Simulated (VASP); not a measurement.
Computed with PBEsol GGA, VASP's PBE PAW potentials (set 64) (plane waves; VASP).

VASP ran on this input.

KPOINTS:
```
Automatic mesh
0
Gamma
5 13 12
0 0 0
```

### INCAR
```
ALGO=Normal
CSHIFT=0.1
EDIFF=1E-7
ENCUT=400
GGA=PS
ISMEAR=0
LASPH=.True.
LCHARG=.False.
LMAXMIX=4
LOPTICS=.True.
LREAL=.False.
LWAVE=.False.
NBANDS=144
NEDOS=1001
NELM=100
PREC=Accurate
SIGMA=0.01
SYSTEM=GeSe
```

POSCAR:
```
GeSe
1
   10.7625109134     0.0000000000     0.0000000000
    0.0000000000     3.8799118567     0.0000000000
    0.0000000000     0.0000000000     4.2115919127
Ge Se
4 4
Direct
  0.1210624760   0.2500000000   0.1000404626
  0.8789375240   0.7500000000   0.8999595374
  0.3789375240   0.7500000000   0.6000404626
  0.6210624760   0.2500000000   0.3999595374
  0.8558647660   0.2500000000   0.4956261746
  0.1441352340   0.7500000000   0.5043738254
  0.6441352340   0.7500000000   0.9956261746
  0.3558647660   0.2500000000   0.0043738254
```

POTCAR, in this order: Ge_d Se (PBE.64 set). Program: vasp_std.

The dielectric response may not be converged in the k-mesh; for small gaps it tends to come out too large. Without a dispersion term in the relaxation, distances and binding between the weakly bound layers, chains or molecules are unreliable, and so is what depends on them.

Task: What does the run give for the energy per atom (σ→0)?

Result: 
The energy per atom (σ→0) is -4.623 eV/atom.

### OSZICAR
```
...
DAV:   8    -0.369828154691E+02    0.21401E-02   -0.74379E-03 57496   0.330E-01    0.162E-01
DAV:   9    -0.369828351899E+02   -0.19721E-04   -0.98509E-04 50656   0.921E-02    0.739E-02
DAV:  10    -0.369828443704E+02   -0.91805E-05   -0.69268E-05 49640   0.222E-02    0.258E-02
DAV:  11    -0.369828535011E+02   -0.91308E-05   -0.79866E-06 57656   0.947E-03    0.711E-03
DAV:  12    -0.369828526905E+02    0.81066E-06   -0.75159E-07 53072   0.333E-03    0.284E-03
DAV:  13    -0.369828526440E+02    0.46472E-07   -0.15516E-07 46704   0.837E-04
   1 F= -.36982853E+02 E0= -.36982853E+02  d E =-.105111E-33
 imaginary and real dielectric function
```

The structure comes from a computed database's GeSe entry (Pnma); how it stands against other phases isn't given here. It was relaxed first, which changed the volume by -12 %.
